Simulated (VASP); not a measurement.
# ZnHgTe₂ (space group P-4m2): computed properties

All values below come from LDA (Ceperley-Alder, Perdew-Zunger), VASP's LDA PAW potentials (set 64) (plane waves; VASP).

For ZnHgTe₂, the space group comes out as P-4m2 (115) and the cell is a = b = 4.3964 Å, c = 6.2254 Å, α = β = γ = 90.00°. The volume per atom comes out as 30.08 Å^3/atom and the band gap (over mesh and band path) is 0.10 eV. The smallest direct gap (over mesh and band path) comes out as 0.10 eV. The band-edge character without spin-orbit coupling is direct, Γ to Γ and the band gap with spin-orbit coupling is 0.13 eV. The density is 7.19 g/cm³ and the optical Γ-point spectrum is 33 (×2), 116, 134 (×2), 140, 174, 181 (×2) cm⁻¹.

```
HgZnTe2
1.0
    4.39638     0.00000     0.00000
    0.00000     4.39638     0.00000
    0.00000     0.00000     6.22536
Zn Hg Te
1 1 2
Direct
  0.50000   0.50000   0.50000
  0.00000   0.00000   0.00000
  0.00000   0.50000   0.27208
  0.50000   0.00000   0.72792
```

Unless said otherwise, spin-orbit coupling is left out, though it shifts the bands of the heavy elements here.

The structure comes from a computed database's ZnHgTe2 entry (P-4m2); how it stands against other phases isn't given here. It was relaxed first, which changed the volume by -6 %. Symmetry was kept, so distortions that lower it aren't found.
